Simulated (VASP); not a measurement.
Level of theory: revTPSS meta-GGA, VASP's PBE PAW potentials (set 64) (plane waves; VASP 6.6.1).

VASP input:

### KPOINTS
```
K-points
0
Gamma
 6 6 6
0 0 0
```

### INCAR
```
# general
SYSTEM  = SrTe
PREC    = Accurate
ENCUT   = 520   # plane-wave cut-off (eV)
LREAL   = F   # projection in real space or not
LASPH   = T   # aspherical one-centre terms

# electronic loop
EDIFF   = 1E-6   # SCF stop (eV)
NELM    = 100
ALGO    = Normal   # blocked Davidson
LMAXMIX = 4
LMIXTAU = T

# smearing
ISMEAR  = 0   # Gaussian
SIGMA   = 0.05   # width (eV)

# functional
METAGGA = RTPSS

# ions
IBRION  = 2   # conjugate gradients
NSW     = 60
ISIF    = 3   # ions, shape and volume
EDIFFG  = -0.01

# output
LWAVE   = F
LCHARG  = F
```

POSCAR:
```
SrTe
1.0
  0.0000000000   3.3300000000   3.3300000000
  3.3300000000   0.0000000000   3.3300000000
  3.3300000000   3.3300000000   0.0000000000
Sr Te
1 1
direct
  0.0000000000   0.0000000000   0.0000000000
  0.5000000000   0.5000000000   0.5000000000
```

POTCAR, in this order: Sr_sv Te (PBE.64 set). Program: vasp_std.

The run wrote:

**OSZICAR**
```
       N       E                     dE             d eps       ncg     rms          rms(c)
DAV:   1     0.159419461464E+03    0.15942E+03   -0.72234E+03   384   0.131E+03
DAV:   2     0.438885573471E+02   -0.11553E+03   -0.10615E+03   556   0.339E+02
DAV:   3     0.353652404780E+02   -0.85233E+01   -0.83919E+01   528   0.867E+01
DAV:   4     0.350545883589E+02   -0.31065E+00   -0.30996E+00   572   0.207E+01
DAV:   5     0.350426145137E+02   -0.11974E-01   -0.11971E-01   560   0.316E+00    0.963E+01
DAV:   6     0.210228313704E+02   -0.14020E+02   -0.41741E+01   440   0.763E+01    0.206E+01
DAV:   7     0.205811141656E+02   -0.44172E+00   -0.21480E+00   628   0.149E+01    0.170E+01
DAV:   8     0.206122105592E+02    0.31096E-01   -0.73946E-02   464   0.313E+00    0.103E+01
DAV:   9     0.207797204368E+02    0.16751E+00   -0.10737E+04   384   0.253E+05    0.202E+00
DAV:  10     0.206688242587E+02   -0.11090E+00   -0.58558E-01   384   0.111E+01    0.233E+00
DAV:  11     0.206430411516E+02   -0.25783E-01   -0.80969E-03   508   0.109E+00    0.234E+00
DAV:  12     0.206630165584E+02    0.19975E-01   -0.94305E-03   408   0.133E+00    0.256E+00
DAV:  13     0.205713647872E+02   -0.91652E-01   -0.74430E-02   384   0.307E+00    0.793E-01
DAV:  14     0.205721180777E+02    0.75329E-03   -0.21858E-03   628   0.344E-01    0.614E-01
DAV:  15     0.205715833516E+02   -0.53473E-03   -0.71942E-04   456   0.214E-01    0.313E-01
DAV:  16     0.205712880479E+02   -0.29530E-03   -0.34808E-04   592   0.160E-01    0.176E-01
DAV:  17     0.205710625198E+02   -0.22553E-03   -0.92718E-05   428   0.114E-01    0.168E-01
DAV:  18     0.205711753964E+02    0.11288E-03   -0.45954E-05   580   0.712E-02    0.112E-01
DAV:  19     0.205710242516E+02   -0.15114E-03   -0.83415E-05   420   0.112E-01    0.331E-02
DAV:  20     0.205710336252E+02    0.93736E-05   -0.13133E-05   544   0.411E-02    0.152E-02
DAV:  21     0.205710272077E+02   -0.64175E-05   -0.10388E-06   380   0.118E-02    0.143E-02
DAV:  22     0.205710158626E+02   -0.11345E-04   -0.38440E-06   428   0.228E-02    0.816E-03
DAV:  23     0.205710155240E+02   -0.33861E-06   -0.30252E-07   328   0.489E-03
   1 F= 0.20571016E+02 E0= 0.20571016E+02  d E =0.205710E+02
       N       E                     dE             d eps       ncg     rms          rms(c)
DAV:   1     0.205493885748E+02   -0.21627E-01   -0.62483E-01   500   0.588E+00    0.103E+00
DAV:   2     0.205640321123E+02    0.14644E-01   -0.57600E-02   516   0.188E+00    0.663E-01
DAV:   3     0.205701196191E+02    0.60875E-02   -0.22698E-02   632   0.904E-01    0.383E-01
DAV:   4     0.205695540547E+02   -0.56556E-03   -0.17008E-03   728   0.340E-01    0.147E-01
DAV:   5     0.205697152105E+02    0.16116E-03   -0.18568E-03   500   0.438E-01    0.121E-01
DAV:   6     0.205690255153E+02   -0.68970E-03   -0.25995E-04   436   0.183E-01    0.481E-02
DAV:   7     0.205690659721E+02    0.40457E-04   -0.43388E-05   592   0.609E-02    0.349E-02
DAV:   8     0.205690240622E+02   -0.41910E-04   -0.55110E-05   464   0.797E-02    0.823E-03
DAV:   9     0.205690116030E+02   -0.12459E-04   -0.23820E-05   404   0.498E-02    0.203E-03
DAV:  10     0.205690102319E+02   -0.13711E-05   -0.30976E-06   528   0.137E-02    0.168E-03
DAV:  11     0.205690101779E+02   -0.54003E-07   -0.80729E-08   256   0.283E-03
   2 F= 0.20569010E+02 E0= 0.20569010E+02  d E =-.200535E-02
       N       E                     dE             d eps       ncg     rms          rms(c)
DAV:   1     0.205685932949E+02   -0.41694E-03   -0.11613E-02   500   0.800E-01    0.143E-01
DAV:   2     0.205688873671E+02    0.29407E-03   -0.10470E-03   532   0.258E-01    0.872E-02
DAV:   3     0.205689975598E+02    0.11019E-03   -0.48833E-04   628   0.130E-01    0.486E-02
DAV:   4     0.205689797731E+02   -0.17787E-04   -0.19412E-05   584   0.472E-02    0.188E-02
DAV:   5     0.205689762338E+02   -0.35393E-05   -0.35927E-05   568   0.559E-02    0.162E-02
DAV:   6     0.205689635560E+02   -0.12678E-04   -0.34944E-06   444   0.205E-02    0.666E-03
DAV:   7     0.205689622429E+02   -0.13131E-05   -0.81282E-07   304   0.911E-03    0.325E-03
DAV:   8     0.205689614445E+02   -0.79838E-06   -0.68122E-07   260   0.867E-03
   3 F= 0.20568961E+02 E0= 0.20568961E+02  d E =-.205408E-02
```

OUTCAR:
```
------------------------ aborting loop because EDIFF is reached ----------------------------------------
  FORCE on cell =-STRESS in cart. coord.  units (eV):
  Direction    XX          YY          ZZ          XY          YZ          ZX
  --------------------------------------------------------------------------------------
  Total       -0.0006010     -0.0006010     -0.0006010      0.0000000      0.0000000      0.0000000
  in kB       -0.0128299     -0.0128299     -0.0128299      0.0000000      0.0000000      0.0000000
  external PRESSURE =      -0.0128299 kB  Pullay stress =       0.0000000 kB
  volume of cell :       75.05
      direct lattice vectors                 reciprocal lattice vectors
     0.000000000  3.347928237  3.347928237    -0.149346092  0.149346092  0.149346092
     3.347928237  0.000000000  3.347928237     0.149346092 -0.149346092  0.149346092
     3.347928237  3.347928237  0.000000000     0.149346092  0.149346092 -0.149346092
 POSITION                                       TOTAL-FORCE (eV/Angst)
 -----------------------------------------------------------------------------------
      0.00000      0.00000      0.00000        -0.000000     -0.000000     -0.000000
      3.34793      3.34793      3.34793         0.000000      0.000000      0.000000
 -----------------------------------------------------------------------------------
    total drift:                                0.000000      0.000000      0.000000
  FREE ENERGIE OF THE ION-ELECTRON SYSTEM (eV)
  ---------------------------------------------------
  free  energy   TOTEN  =        20.5689614445 eV

  energy  without entropy=       20.5689614445  energy(sigma->0) =       20.56896144

 reached required accuracy - stopping structural energy minimisation
```
(Selected blocks of OUTCAR.)

File CONTCAR:
```
SrTe
   1.00000000000000
     0.0000000000000000    3.3479282371252039    3.3479282371252039
     3.3479282371252039    0.0000000000000000    3.3479282371252039
     3.3479282371252039    3.3479282371252039    0.0000000000000000
  Sr              Te
     1     1
Direct
     0.0000000000000000    0.0000000000000000    0.0000000000000000
     0.5000000000000000    0.5000000000000000    0.5000000000000000
```

The compound is SrTe in the rock salt structure. This run relaxes it. Symmetry was kept, so distortions that lower it aren't found.
